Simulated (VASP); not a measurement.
# AlSiCN (an interface model) in VASP: further runs

One crystal, AlSiCN (an interface model), is run at these levels: LDA; tasks: relaxation of cell and atoms, electrostatic potential.

Program: VASP 6.6.1. These are calculated values, not measurements. Logs are shortened: lines on timing, memory, paths and dates and some standing lists are left out, and cuts for length are marked.

## Step 1: The structure

The cell holds a interface, 32 atoms: a = 3.084 Å, b = 4.361 Å, c = 24.670 Å, α = 90.00°, β = 90.00°, γ = 90.00°.

## Step 2: Relaxation of cell and atoms, LDA

File INCAR:

```
PREC = Accurate
ENCUT = 600
EDIFF = 1E-6
ISMEAR = 0
SIGMA = 0.05
LREAL = F
LASPH = T
NELM = 60
ALGO = Fast
ISIF = 3
LWAVE = F
LCHARG = F
GGA = CA
IBRION = 2
NSW = 60
EDIFFG = -0.02
LATTICE_CONSTRAINTS = .FALSE. .FALSE. .TRUE.
KPAR = 8
```

File KPOINTS:

```
regular mesh
0
Gamma
  7 5 1
```

File POSCAR:

```
AlSiCN
1.0
    3.0836857290      0.0000000000      0.0000000000
    0.0000000000      4.3609901800      0.0000000000
    0.0000000000      0.0000000000     24.6695696580
Al N Si C
8 8 8 8
Direct
    0.0000000000      0.0000000000      0.0000000000
    0.5000000000      0.5000000000      0.0627206095
    0.0000000000      0.0000000000      0.1254412191
    0.5000000000      0.5000000000      0.1881618286
    0.0000000000      0.0000000000      0.2508824382
    0.5000000000      0.5000000000      0.3136030477
    0.0000000000      0.0000000000      0.3763236573
    0.5000000000      0.5000000000      0.4390442668
    0.0000000000      0.2500000000      0.0627206095
    0.5000000000      0.7500000000      0.0000000000
    0.0000000000      0.2500000000      0.1881618286
    0.5000000000      0.7500000000      0.1254412191
    0.0000000000      0.2500000000      0.3136030477
    0.5000000000      0.7500000000      0.2508824382
    0.0000000000      0.2500000000      0.4390442668
    0.5000000000      0.7500000000      0.3763236573
    0.0000000000      0.0000000000      0.5017648764
    0.5000000000      0.5000000000      0.5640442668
    0.0000000000      0.0000000000      0.6263236573
    0.5000000000      0.5000000000      0.6886030477
    0.0000000000      0.0000000000      0.7508824382
    0.5000000000      0.5000000000      0.8131618286
    0.0000000000      0.0000000000      0.8754412191
    0.5000000000      0.5000000000      0.9377206095
    0.0000000000      0.2500000000      0.5640442668
    0.5000000000      0.7500000000      0.5017648764
    0.0000000000      0.2500000000      0.6886030477
    0.5000000000      0.7500000000      0.6263236573
    0.0000000000      0.2500000000      0.8131618286
    0.5000000000      0.7500000000      0.7508824382
    0.0000000000      0.2500000000      0.9377206095
    0.5000000000      0.7500000000      0.8754412191
```

Potentials or basis: VASP PAW LDA potentials, release 64 (Al, N, Si, C).

Run with:

```sh
cat potpaw_LDA.64/Al/POTCAR potpaw_LDA.64/N/POTCAR potpaw_LDA.64/Si/POTCAR potpaw_LDA.64/C/POTCAR > POTCAR
mpirun -np 8 vasp_std > vasp.out
```

OUTCAR:

```text
PREC = Accurate
   ENCUT = 600
   EDIFF = 1E-6
   ISMEAR = 0
   LREAL = F
   LASPH = T
   NELM = 60
   ISIF = 3
   GGA = CA
   IBRION = 2
   NSW = 60
   EDIFFG = -0.02

 ion  position               nearest neighbor table
   1  0.000  0.000  0.000-  31 1.88  10 1.89  10 1.89   9 1.89  23 3.07  24 3.08  24 3.08  24 3.08
                            24 3.08   2 3.09   2 3.09   2 3.09   2 3.09   3 3.09
   2  0.500  0.500  0.063-   9 1.89   9 1.89  10 1.89  12 1.89  24 3.08   1 3.09   1 3.09   1 3.09
                             1 3.09   3 3.09   3 3.09   3 3.09   3 3.09   4 3.09
   3  0.000  0.000  0.125-  12 1.89  12 1.89  11 1.89   9 1.89   4 3.09   4 3.09   4 3.09   4 3.09
                             2 3.09   2 3.09   2 3.09   2 3.09   1 3.09   5 3.09
   4  0.500  0.500  0.188-  11 1.89  11 1.89  12 1.89  14 1.89   3 3.09   3 3.09   3 3.09   3 3.09
                             5 3.09   5 3.09   5 3.09   5 3.09   6 3.09   2 3.09
   5  0.000  0.000  0.251-  14 1.89  14 1.89  13 1.89  11 1.89   6 3.09   6 3.09   6 3.09   6 3.09
                             4 3.09   4 3.09   4 3.09   4 3.09   7 3.09   3 3.09
   6  0.500  0.500  0.314-  13 1.89  13 1.89  14 1.89  16 1.89   5 3.09   5 3.09   5 3.09   5 3.09
                             7 3.09   7 3.09   7 3.09   7 3.09   4 3.09   8 3.09
   7  0.000  0.000  0.376-  16 1.89  16 1.89  15 1.89  13 1.89   8 3.09   8 3.09   8 3.09   8 3.09
                             6 3.09   6 3.09   6 3.09   6 3.09   5 3.09  17 3.09
   8  0.500  0.500  0.439-  15 1.89  15 1.89  16 1.89  26 1.89  18 3.08   7 3.09   7 3.09   7 3.09
                             7 3.09  17 3.09  17 3.09  17 3.09  17 3.09   6 3.09
   9  0.000  0.250  0.063-   2 1.89   2 1.89   1 1.89   3 1.89
[... 17 lines left out ...]
  22  0.500  0.500  0.813-  30 1.88  32 1.88  29 1.89  29 1.89  24 3.07  20 3.07  21 3.08  21 3.08
                            21 3.08  21 3.08  23 3.08  23 3.08  23 3.08  23 3.08
  23  0.000  0.000  0.875-  31 1.88  29 1.88  32 1.89  32 1.89  21 3.07   1 3.07  24 3.08  24 3.08
                            24 3.08  24 3.08  22 3.08  22 3.08  22 3.08  22 3.08
  24  0.500  0.500  0.938-  32 1.88  10 1.88  31 1.89  31 1.89  22 3.07  23 3.08  23 3.08  23 3.08
                            23 3.08   1 3.08   1 3.08   1 3.08   1 3.08   2 3.08
  25  0.000  0.250  0.564-  17 1.88  19 1.88  18 1.89  18 1.89
  26  0.500  0.750  0.502-  18 1.88  17 1.89  17 1.89   8 1.89
  27  0.000  0.250  0.689-  19 1.88  21 1.88  20 1.89  20 1.89
  28  0.500  0.750  0.626-  20 1.88  18 1.88  19 1.89  19 1.89
  29  0.000  0.250  0.813-  21 1.88  23 1.88  22 1.89  22 1.89
  30  0.500  0.750  0.751-  22 1.88  20 1.88  21 1.89  21 1.89
  31  0.000  0.250  0.938-  23 1.88   1 1.88  24 1.89  24 1.89
  32  0.500  0.750  0.875-  24 1.88  22 1.88  23 1.89  23 1.89

  LATTYP: Found a simple orthorhombic cell.
 ALAT       =     3.0836857290
 B/A-ratio  =     1.4142135624
 C/A-ratio  =     8.0000271837

  Lattice vectors:

 A1 = (   3.0836857290,   0.0000000000,   0.0000000000)
 A2 = (   0.0000000000,   4.3609901800,   0.0000000000)
 A3 = (   0.0000000000,   0.0000000000,  24.6695696580)

Analysis of symmetry for initial positions (statically):
=====================================================================
 Subroutine PRICEL returns:
 Original cell was already a primitive cell.

 Routine SETGRP: Setting up the symmetry group for a
 simple orthorhombic supercell.

 Subroutine GETGRP returns: Found  2 space group operations
 (whereof  2 operations were pure point group operations)
 out of a pool of  8 trial point group operations.

The static configuration has the point symmetry C_1h.

Analysis of symmetry for dynamics (positions and initial velocities):
=====================================================================
 Subroutine PRICEL returns:
 Original cell was already a primitive cell.

 Routine SETGRP: Setting up the symmetry group for a
 simple orthorhombic supercell.

 Subroutine GETGRP returns: Found  2 space group operations
 (whereof  2 operations were pure point group operations)
 out of a pool of  8 trial point group operations.

The dynamic configuration has the point symmetry C_1h.

 Subroutine INISYM returns: Found  2 space group operations
 (whereof  2 operations are pure point group operations),
 and found     1 'primitive' translations

----------------------------------------------------------------------------------------

                                     Primitive cell

  volume of cell :     331.7545

  direct lattice vectors                    reciprocal lattice vectors
     3.083685729  0.000000000  0.000000000     0.324287261  0.000000000  0.000000000
[... 113 lines left out ...]
  0.285714  0.400000  0.000000      4.000000
  0.428571  0.400000  0.000000      4.000000
   k-points           NKPTS =     12   k-points in BZ     NKDIM =     12   number of bands    NBANDS=     81
   number of dos      NEDOS =    301   number of ions     NIONS =     32
   total plane-waves  NPLWV = 201600
   dimension x,y,z NGX =    28 NGY =   36 NGZ =  200
   dimension x,y,z NGXF=    56 NGYF=   72 NGZF=  400
   ions per type =               8   8   8   8
   NGX,Y,Z   is equivalent  to a cutoff of  15.10, 13.72, 13.48 a.u.
   NGXF,Y,Z  is equivalent  to a cutoff of  30.19, 27.45, 26.96 a.u.
 SYSTEM =  unknown system
   PREC   = accura    normal or accurate (medium, high low for compatibility)
   ISTART =      0    job   : 0-new  1-cont  2-samecut
   ICHARG =      2    charge: 1-file 2-atom 10-const
   ISPIN  =      1    spin polarized calculation?
   LNONCOLLINEAR =      F non collinear calculations
   LSORBIT =      F    spin-orbit coupling
   LASPH  =      T    aspherical Exc in radial PAW
   ENCUT  =  600.0 eV  44.10 Ry    6.64 a.u.   6.16  8.71 49.27*2*pi/ulx,y,z
   NELM   =     60;   NELMIN=  2; NELMDL= -5     # of ELM steps
   EDIFF  = 0.1E-05   stopping-criterion for ELM
   LREAL  =      F    real-space projection
   EDIFFG = -.2E-01   stopping-criterion for IOM
   NSW    =     60    number of steps for IOM
   IBRION =      2    ionic relax: 0-MD 1-quasi-New 2-CG
   NFREE  =      1    steps in history (QN), initial steepest desc. (CG)
   ISIF   =      3    stress and relaxation
   ISYM   =      2    0-nonsym 1-usesym 2-fastsym
   POTIM  = 0.5000    time-step for ionic-motion
   TEBEG  =    0.0;   TEEND  =   0.0 temperature during run
   PSTRESS=    0.0 pullay stress
   NELECT =     128.0000    total number of electrons
   NUPDOWN=      -1.0000    fix difference up-down
   EMIN   =  10.00;   EMAX   =-10.00  energy-range for DOS
   EFERMI =   0.00;   METHOD = LEGACY
   ISMEAR =     0;   SIGMA  =   0.05  broadening in eV -4-tet -1-fermi 0-gaus
   EFERMI_NEDOS =   21; number of points for ismear=-14 and -15
   IALGO  =     68    algorithm
   IMIX   =      4    mixing-type and parameters
     AMIX     =   0.40;   BMIX     =  1.00
     AMIX_MAG =   1.60;   BMIX_MAG =  1.00
  volume/ion in A,a.u.               =      10.37        69.96
  Fermi-wavevector in a.u.,A,eV,Ry     =   1.191807  2.252188 19.325765  1.420404
  Thomas-Fermi vector in A             =   2.327860
   LORBIT       =      0    0 simple, 1 ext, 2 COOP (PROOUT), +10 PAW based schemes
   GGA     = CA    functional components
   LHFCALC =     F    Hartree Fock is set to
   AEXX    =    0.0000 exact exchange contribution
   IVDW    =     0    specifies the selected vdW correction
   LEPSILON=     F    determine dielectric tensor
   LRPA    =     F    only Hartree local field effects (RPA)
 conjugate gradient relaxation of ions
 non-spin polarized calculation
 RMM-DIIS sequential band-by-band and
 Gauss-broadening in eV      SIGMA  =   0.05
  energy-cutoff  :      600.00
  volume of cell :      331.75
 maximum number of plane-waves:     11116
 NGX is ok and might be reduce to    28
   NGX = 13   NGY = 17   NGZ = 99

--------------------------------------- Ionic step        1  -------------------------------------------

 number of electron     127.9999994 magnetization

 Free energy of the ion-electron system (eV)
  ---------------------------------------------------
  ext. energy  EPLUGINS =         0.00000000
  ---------------------------------------------------
  free energy    TOTEN  =      -263.38229439 eV

  energy without entropy =     -263.38229439  energy(sigma->0) =     -263.38229439

------------------------ aborting loop because EDIFF is reached ----------------------------------------

  FORCE on cell =-STRESS in cart. coord.  units (eV):
  Direction    XX          YY          ZZ          XY          YZ          ZX
  --------------------------------------------------------------------------------------
  -------------------------------------------------------------------------------------
  Total       -7.0395962     -6.9122112     -6.2857751      0.0000000     -0.0536220      0.0000000
  in kB      -33.9970736    -33.3818798    -30.3565649      0.0000000     -0.2589624      0.0000000
  external PRESSURE =     -32.5785061 kB  Pullay stress =       0.0000000 kB
[... 179 lines left out ...]
  FREE ENERGIE OF THE ION-ELECTRON SYSTEM (eV)
  ---------------------------------------------------
  free  energy   TOTEN  =      -263.5913297135 eV

  energy  without entropy=     -263.5913297135  energy(sigma->0) =     -263.59132971

[... ionic steps 4 to 21 ...]

--------------------------------------- Ionic step       22  -------------------------------------------

 number of electron     127.9999994 magnetization

------------------------ aborting loop because EDIFF is reached ----------------------------------------
[... 127 lines left out ...]
--------------------------------------- Ionic step       24  -------------------------------------------

 number of electron     127.9999995 magnetization

 Free energy of the ion-electron system (eV)
  ---------------------------------------------------
  ext. energy  EPLUGINS =         0.00000000
  ---------------------------------------------------
  free energy    TOTEN  =      -263.71678946 eV

  energy without entropy =     -263.71678946  energy(sigma->0) =     -263.71678946

 E-fermi :   8.0950     XC(G=0): -11.4497

 val. band max:        7.8114415228   @ k =   0.0000   0.0000   0.0000
 cond. band min:       9.2485254730   @ k =   0.0000   0.0000   0.0000
 fundamental gap:      1.4370839501
 Fermi energy:         8.0950400782

 k-point     1 :       0.0000    0.0000    0.0000
  band No.  band energies     occupation
      1      -8.7302      2.00000
      2      -8.5402      2.00000
      3      -8.1765      2.00000
      4      -7.6561      2.00000
      5      -7.3235      2.00000
      6      -6.9448      2.00000
[... 937 lines left out ...]
     75      13.2404      0.00000
     76      13.3659      0.00000
 [bands above 76 left out]

------------------------ aborting loop because EDIFF is reached ----------------------------------------

  FORCE on cell =-STRESS in cart. coord.  units (eV):
  Direction    XX          YY          ZZ          XY          YZ          ZX
  --------------------------------------------------------------------------------------
  -------------------------------------------------------------------------------------
  Total       -6.4203981     -4.1623595      0.0493638      0.0000000      0.0023979      0.0000000
  in kB      -31.2431889    -20.2550344      0.2402161      0.0000000      0.0116688      0.0000000
  external PRESSURE =     -17.0860024 kB  Pullay stress =       0.0000000 kB
[... 47 lines left out ...]
  FREE ENERGIE OF THE ION-ELECTRON SYSTEM (eV)
  ---------------------------------------------------
  free  energy   TOTEN  =      -263.7167894573 eV

  energy  without entropy=     -263.7167894573  energy(sigma->0) =     -263.71678946

 reached required accuracy - stopping structural energy minimisation
```

It took 24 min on 8 MPI ranks of Intel Xeon Platinum 8488C (Sapphire Rapids), shared host; peak memory 0.61 GiB.

Results:

```
Free energy                            : -263.7168 eV
Relaxed volume                         : 10.29 Å³/atom
Relaxed cell                           : a = 3.084 Å, b = 4.361 Å, c = 24.483 Å, α = 90.00°, β = 90.00°, γ = 90.00°
Space group after relaxing (to 0.05 Å) : Pmn2_1 (No. 31)
Energy gained by relaxing              : 10.5 meV/atom
Ionic steps                            : 24
Pressure after relaxing                : -1.7 GPa
Largest force after relaxing           : 0.015 eV/Å
Band gap on the k mesh                 : 1.44 eV, direct
```

Forces on the atoms (eV/Å):
```
Al   0.000  0.006  0.007
Al   0.000 -0.010 -0.005
Al   0.000 -0.002 -0.001
Al   0.000 -0.009  0.001
Al   0.000 -0.009 -0.004
Al   0.000 -0.003 -0.003
Al   0.000 -0.009  0.001
Al   0.000  0.007 -0.008
N    0.000 -0.002 -0.002
N    0.000 -0.002  0.006
N    0.000 -0.009 -0.012
N    0.000  0.006  0.002
N    0.000  0.006 -0.004
N    0.000 -0.009  0.008
N    0.000 -0.002 -0.006
N    0.000 -0.002  0.001
Si   0.000  0.011  0.001
Si   0.000  0.013 -0.001
Si   0.000 -0.009  0.003
Si   0.000  0.004  0.004
Si   0.000  0.003 -0.001
Si   0.000 -0.010 -0.001
Si   0.000  0.013  0.003
Si   0.000  0.012  0.001
C    0.000 -0.002  0.005
C    0.000  0.012  0.000
C    0.000 -0.003 -0.002
C    0.000 -0.006  0.001
C    0.000 -0.006  0.002
C    0.000 -0.002  0.005
C    0.000  0.012  0.001
C    0.000 -0.001 -0.003
```

Step by step:
```csv
step,energy change (eV),largest force (eV/Å),pressure (GPa),volume (Å³)
1,0.0000,1.7037,-3.26,331.75
2,-0.1694,1.0674,-1.24,328.61
3,-0.2090,0.5708,-1.94,329.57
4,-0.2471,0.3520,-1.39,328.78
5,-0.2503,0.2804,-1.52,328.95
6,-0.2711,0.1942,-1.70,329.22
7,-0.2724,0.2025,-1.75,329.31
8,-0.2851,0.1397,-1.79,329.38
9,-0.2856,0.1790,-1.80,329.39
10,-0.2945,0.1315,-1.77,329.34
11,-0.2952,0.1535,-1.76,329.32
12,-0.3041,0.1263,-1.73,329.27
13,-0.3103,0.2147,-1.68,329.20
14,-0.3184,0.1360,-1.68,329.21
15,-0.3234,0.1525,-1.69,329.22
16,-0.3298,0.0908,-1.71,329.24
17,-0.3305,0.1048,-1.72,329.25
18,-0.3334,0.0540,-1.72,329.27
19,-0.3334,0.0538,-1.72,329.27
20,-0.3341,0.0229,-1.73,329.28
21,-0.3341,0.0270,-1.74,329.29
22,-0.3343,0.0240,-1.72,329.26
23,-0.3343,0.0283,-1.71,329.25
24,-0.3345,0.0153,-1.71,329.24
```

Final structure:
```
Al N Si C
1.0
     3.08369    0.00000    0.00000
     0.00000    4.36099    0.00000
     0.00000    0.00000   24.48285
Al N Si C
8 8 8 8
Direct
  0.00000 0.99115 0.99981
  0.50000 0.48072 0.06278
  0.00000 0.98153 0.12592
  0.50000 0.48181 0.18818
  0.00000 0.98180 0.25117
  0.50000 0.48152 0.31342
  0.00000 0.98067 0.37653
  0.50000 0.49111 0.43947
  0.00000 0.23222 0.06368
  0.50000 0.73243 0.99938
  0.00000 0.23257 0.18857
  0.50000 0.73228 0.12535
  0.00000 0.23230 0.31398
  0.50000 0.73258 0.25078
  0.00000 0.23248 0.43989
  0.50000 0.73226 0.37562
  0.00000 0.00749 0.50182
  0.50000 0.51782 0.56381
  0.00000 0.01735 0.62580
  0.50000 0.51758 0.68855
  0.00000 0.01760 0.75064
  0.50000 0.51736 0.81340
  0.00000 0.01782 0.87540
  0.50000 0.50750 0.93742
  0.00000 0.26877 0.56292
  0.50000 0.76971 0.50229
  0.00000 0.26848 0.68818
  0.50000 0.76813 0.62631
  0.00000 0.26811 0.81289
  0.50000 0.76846 0.75101
  0.00000 0.26966 0.93695
  0.50000 0.76873 0.87630
```

LDA gaps usually lie below the measured ones, often by a third to a half.

[end of part 1 of 2]
